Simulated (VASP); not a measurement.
OSZICAR of a VASP run on HfO2 (fluorite):

File OSZICAR:
```
       N       E                     dE             d eps       ncg     rms          rms(c)
DAV:   1     0.977141266103E+02    0.97714E+02   -0.13111E+04   600   0.145E+03
DAV:   2    -0.320904001650E+02   -0.12980E+03   -0.12693E+03   783   0.312E+02
DAV:   3    -0.360472862695E+02   -0.39569E+01   -0.39535E+01   768   0.536E+01
DAV:   4    -0.360701379786E+02   -0.22852E-01   -0.22849E-01   726   0.450E+00
DAV:   5    -0.360703171701E+02   -0.17919E-03   -0.17908E-03   608   0.383E-01    0.420E+01
DAV:   6    -0.303299108098E+02    0.57404E+01   -0.32146E+01   691   0.382E+01    0.394E+01
DAV:   7    -0.302009029776E+02    0.12901E+00   -0.85833E-01   712   0.839E+00    0.275E+01
DAV:   8    -0.301665327876E+02    0.34370E-01   -0.33623E-01   754   0.584E+00    0.608E+00
DAV:   9    -0.301512237782E+02    0.15309E-01   -0.55903E-02   698   0.217E+00    0.165E+00
DAV:  10    -0.301513180322E+02   -0.94254E-04   -0.43548E-03   328   0.545E-01
   1 F= -.30151318E+02 E0= -.30151318E+02  d E =-.135468E-19
```

Problem. Which electronic solver shows in the log?

Solution. It is blocked Davidson (ALGO = Normal, or the opening steps of other solvers). The INCAR had ALGO = Normal.

Problem. Can the final energy be trusted as converged?

Solution. Only to a loose threshold. The run stopped by itself at step 10, once the energy changed by less than EDIFF = 1E-2 eV, well before the limit of NELM = 100 steps. An energy needed more tightly than that calls for a smaller EDIFF, such as the base run's 1E-6 (PBE GGA, plane waves, VASP's PBE PAW potentials (set 64)).

The compound is HfO2 in the fluorite structure, the high-temperature cubic form, which is unstable at 0 K; the monoclinic form is the stable one. The cell was not relaxed at this level. The run is one of a series of settings (EDIFF = 1E-2 against the base run), some of them coarse on purpose.
